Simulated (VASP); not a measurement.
The cell holds one KF (rock salt) (110) slab, with vacuum along c, ions free to move until forces fall under 0.03 eV/Å, no reconstruction beyond this cell, dipole correction on. Ionisation potential and electron affinity count from the cell's own band edges, surface states included.

```xyz
12
Lattice="3.8331 0.0000 0.0000 0.0000 5.4208 0.0000 0.0000 0.0000 26.6975" Properties=species:S:1:pos:R:3 pbc="T T T"
K      0.0000     0.0000     8.6195
K      1.9165     2.7104    10.4009
K      0.0000     0.0000    12.4028
K      1.9165     2.7104    14.2947
K      0.0000     0.0000    16.2966
K      1.9165     2.7104    18.0780
F      1.9165     0.0000    10.3833
F      0.0000     2.7104     8.6404
F      1.9165     0.0000    14.2887
F      0.0000     2.7104    12.4089
F      1.9165     0.0000    18.0571
F      0.0000     2.7104    16.3142
```

These are PBE GGA, VASP's PBE PAW potentials (set 64) (plane waves; VASP) values and carry that method's errors. Numerical set-up: 450 eV cut-off, 5×4×1 Γ-centred mesh, Gaussian smearing of 0.050 eV, potentials K_sv F.

Slab and bulk use different k-meshes, so the surface energy is good to a few per cent at best.

```
Property                     Result
------------------------  ---------
surface energy            0.40 J/m²
ionisation potential        5.61 eV
electron affinity           0.98 eV
band gap (on the k-mesh)    4.63 eV
```

The cell is a thin slab with vacuum, built from KF (rock salt): (110) face.
